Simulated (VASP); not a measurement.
A convergence study with VASP on InSb (zinc blende): one setting is varied, all else stays as given below, so the limit is that of these other settings.

```xyz
2
Lattice="0.0000 3.2400 3.2400 3.2400 0.0000 3.2400 3.2400 3.2400 0.0000" Properties=species:S:1:pos:R:3 pbc="T T T"
In     0.0000     0.0000     0.0000
Sb     1.6200     1.6200     1.6200
```

Computed with LDA (Ceperley-Alder, Perdew-Zunger), VASP's LDA PAW potentials (set 64) (plane waves; VASP). The tightest run used: 550 eV cut-off, 12×12×12 Monkhorst-Pack mesh, Gaussian smearing of 0.050 eV, potentials In_d Sb.

```csv
setting,E (eV/atom),pressure (GPa),irreducible k-points
1×1×1 mesh,3.1778,56.17,1
2×2×2 mesh,-4.0334,-0.37,2
3×3×3 mesh,-3.8601,1.06,4
```

Q: These are the cheaper rows. Estimate the results at 12×12×12 mesh, and how far the last row shown lies from them.

A: 
```json
[
 {"quantity": "E (eV/atom)", "tightest run": "-4.1079", "last row shown is off by": "0.2479"},
 {"quantity": "pressure (GPa)", "tightest run": "-0.56", "last row shown is off by": "1.62"}
]
```

The compound is InSb in the zinc blende structure. The cell was not relaxed at this level.
